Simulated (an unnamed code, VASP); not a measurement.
# B2O3 (glassy B2O3) in two plane-wave programs, part 2 of 2

One calculation is typed for both programs; each brings its own data sets. How far apart do they land? Of the first pair: The structure shown is the start of the unnamed-code relaxation below; VASP solves that cell, so the two are compared at the walk's first step.

VASP 6.6.1 and the unnamed code.

So far. Step 3 (VASP: single point, PBEsol, start cell, pair 1): The run ends at a pressure of -10.73 GPa, with forces up to 2.9 eV/Å.

### Step 4. Side by side

Known differences besides the potentials themselves: fixed occupations in the unnamed code, narrow Gaussian smearing in VASP; the cutoff is 420 eV in the unnamed code and 520 eV in VASP (PREC = Accurate, projectors in real space); the unnamed code makes its cores anew for this functional, VASP keeps those of its PBE data sets. Total energies have different zeros and are not compared.

Forces on 8 of the 120 atoms, those with the largest forces and the largest differences (eV/Å; atoms numbered as in POSCAR):

```csv
atom,"unnamed code x, y, z","VASP x, y, z"
B3,"0.705, 0.482, -2.272","0.690, 0.443, -2.202"
B7,"-2.482, 1.130, 0.083","-2.416, 1.095, 0.102"
B13,"-2.513, -1.403, -0.169","-2.496, -1.399, -0.139"
B26,"1.401, 1.750, -1.658","1.375, 1.684, -1.594"
B29,"0.052, -2.672, -1.214","0.105, -2.618, -1.195"
B33,"-1.765, -1.054, 1.481","-1.708, -1.043, 1.457"
B39,"-2.270, 0.882, 1.135","-2.238, 0.894, 1.097"
O73,"1.874, -2.110, -0.164","1.894, -2.109, -0.160"
```

The forces differ by 20 meV/Å r.m.s., which is 2.4 % of the r.m.s. force of 0.818 eV/Å (both taken over all components).

### Step 5. The unnamed code: relaxation, PBEsol

This run makes the geometry at which the two programs are then compared. The cell compared in this pair holds 1490.21 Å³, against 1541.36 Å³ for the pair before.

The structure compared here is the end of the unnamed-code relaxation.

This is the run of step 2 again, met here at its other cell.

### Step 6. VASP: single point, PBEsol, relaxed cell, pair 2

The same cell, functional and mesh now go to VASP, with its own data sets.

The input, INCAR:

```
SYSTEM = B2O3
PREC = Accurate
ENCUT = 600
EDIFF = 1E-06
NELM = 120
ISMEAR = 0
SIGMA = 0.01
LREAL = Auto
ALGO = Normal
GGA = PS
NBANDS = 384
LORBIT = 11
LWAVE = .FALSE.
LCHARG = .FALSE.
ISIF = 2
LASPH = .TRUE.
GGA_COMPAT = .FALSE.
EFERMI = MIDGAP
NCORE = 4
```

The input, POSCAR:

```
B2O3
1.0
   12.0637760000      0.7819760000      0.4752170000
    0.7819760000     11.7223860000     -0.3256310000
    0.4752170000     -0.3256310000     10.6131580000
B O
48 72
Direct
    0.5547500000      0.8915300000      0.0674700000
    0.9615200000      0.3842100000      0.4186600000
    0.9293700000      0.5654100000      0.5622400000
    0.0401400000      0.6339000000      0.8960300000
    0.0431700000      0.9512500000      0.7043600000
    0.8458800000      0.9100500000      0.7285300000
    0.1353800000      0.0189700000      0.5059800000
    0.6329100000      0.9721100000      0.7546000000
    0.6956200000      0.7417200000      0.9370500000
    0.5767000000      0.2940500000      0.0219600000
    0.7992500000      0.8809700000      0.2340800000
    0.1169400000      0.4418000000      0.7863200000
    0.0537800000      0.8490900000      0.9012400000
    0.8667900000      0.2079500000      0.6252800000
    0.1750000000      0.8870400000      0.3038100000
    0.5530600000      0.3434900000      0.6158200000
    0.4073000000      0.7954600000      0.4642300000
    0.4866900000      0.4075300000      0.8545200000
    0.3217300000      0.5389100000      0.9576800000
    0.3278900000      0.3030000000      0.2571400000
    0.8496400000      0.3315300000      0.2304500000
    0.9632200000      0.1674600000      0.1264500000
    0.5464600000      0.5790100000      0.3050700000
    0.0831300000      0.2588000000      0.9915200000
    0.4436900000      0.1194900000      0.2934800000
    0.9035400000      0.7005500000      0.2553800000
    0.6494100000      0.3916500000      0.2063300000
    0.3198200000      0.7475800000      0.9028900000
    0.1342400000      0.5745600000      0.5045300000
    0.6506200000      0.0422000000      0.3504500000
[... 84 atom lines left out ...]
    0.4592400000      0.6060000000      0.6485400000
    0.0160700000      0.4038500000      0.7659100000
    0.0226300000      0.2394300000      0.8903600000
    0.9875800000      0.6796600000      0.3324700000
    0.4250100000      0.2346700000      0.2762200000
    0.5543000000      0.4343600000      0.5398900000
```

The input, KPOINTS:

```
Automatic mesh
0
Gamma
1 1 1
0 0 0
```

The projector-augmented-wave data sets are B and O (PBE family, release 64).

Command:

```sh
> mpirun -np 16 vasp_gam
```

Numbers of over 12 decimals in the logs are rounded to 6 here.

What it wrote:

```text
[banner, memory and clock lines left out]
running   16 mpi-ranks, on    1 nodes
[...]
[... a notice as in an earlier step ...]

 LDA part: xc-table for (Slater+PW92), standard interpolation
 POSCAR, INCAR and KPOINTS ok, starting setup
[...]
entering main loop
       N       E                     dE             d eps       ncg     rms          rms(c)
DAV:   1     0.555690349905E+04    0.55569E+04   -0.37128E+05   792   0.164E+03
DAV:   2    -0.592581466399E+03   -0.61495E+04   -0.59023E+04   944   0.397E+02
DAV:   3    -0.107247954607E+04   -0.47990E+03   -0.47523E+03   904   0.114E+02
DAV:   4    -0.108144753478E+04   -0.89680E+01   -0.89388E+01   896   0.169E+01
[...]
DAV:  17    -0.995736912829E+03    0.34555E-05   -0.25478E-05   848   0.205E-02    0.538E-03
DAV:  18    -0.995736914569E+03   -0.17397E-05   -0.14546E-05   856   0.843E-03    0.322E-03
DAV:  19    -0.995736914779E+03   -0.21063E-06   -0.13717E-06   576   0.288E-03
   1 F= -.99573691E+03 E0= -.99573691E+03  d E =0.000000E+00
```

Parts of OUTCAR (step 6):

```text
  FREE ENERGIE OF THE ION-ELECTRON SYSTEM (eV)
  ---------------------------------------------------
  free  energy   TOTEN  =      -995.7369147793 eV

  energy  without entropy=     -995.7369147793  energy(sigma->0) =     -995.73691478
```

The run ends at a pressure of 0.10 GPa, with forces up to 0.10 eV/Å.

### Step 7. Side by side

What differs besides the data sets and the points named for the pairs above, as far as they apply: the cutoff is 420 eV in the unnamed code and 600 eV in VASP (PREC = Accurate, projectors in real space). Total energies have different zeros and are not compared.

Both answers:

```csv
quantity,unnamed code,VASP,difference
pressure (GPa),0.00,0.10,-0.10
gap on the k mesh (eV),5.711,5.678,+0.033
```

Forces on 7 of the 120 atoms, those with the largest forces and the largest differences (eV/Å; atoms numbered as in POSCAR):

```csv
atom,"unnamed code x, y, z","VASP x, y, z"
B11,"-0.007, 0.003, -0.002","-0.081, 0.035, -0.014"
B14,"-0.001, -0.003, 0.006","-0.057, -0.015, 0.067"
B25,"0.000, -0.004, 0.002","0.055, -0.036, 0.056"
B26,"0.004, -0.001, 0.003","0.011, -0.072, 0.056"
B36,"-0.014, -0.006, 0.006","-0.076, 0.010, 0.065"
B38,"0.005, 0.004, 0.000","-0.030, 0.078, 0.013"
B42,"-0.002, 0.000, -0.002","-0.026, 0.054, -0.056"
```

The forces differ by 22 meV/Å r.m.s., where the r.m.s. force is 0.007 eV/Å in the unnamed code and 0.023 eV/Å in VASP: the atoms lie near their places of rest in the unnamed code, so a percentage would say little (all taken over all components). A gap on the mesh is an upper bound, since the band edges may lie between its points.

### Step 8. Outcome

| Property | Result |
| --- | --- |
| r.m.s. force difference (single point, PBEsol, start cell, pair 1) | 2.4 % of the r.m.s. force |
| r.m.s. force difference (single point, PBEsol, relaxed cell, pair 2) | 22 meV/Å |

**Reading.** The r.m.s. force difference is 22 meV/Å (single point, PBEsol, relaxed cell, pair 2), beyond the 12 meV/Å picked in this series as the mark of a large difference. What causes the difference of the single point, PBEsol, relaxed cell, pair 2 pair stays open here. How closely two codes agree says nothing of how well the functional describes the real material.

[Lines on the potential files, build, host, timing and source positions are cut from VASP's logs without a mark.]

[Logs are printed without paths, hosts, clocks, repeated set-up lines and the standing remarks that a program may print on its own settings, such as how far it seeks lower states.]

[Hosts, paths, dates, database ids (printed as entryN), source tags and the programs' standing remarks are cut or masked in the printed files.]

[VASP runs that did not converge can be left out without a line of their own.]
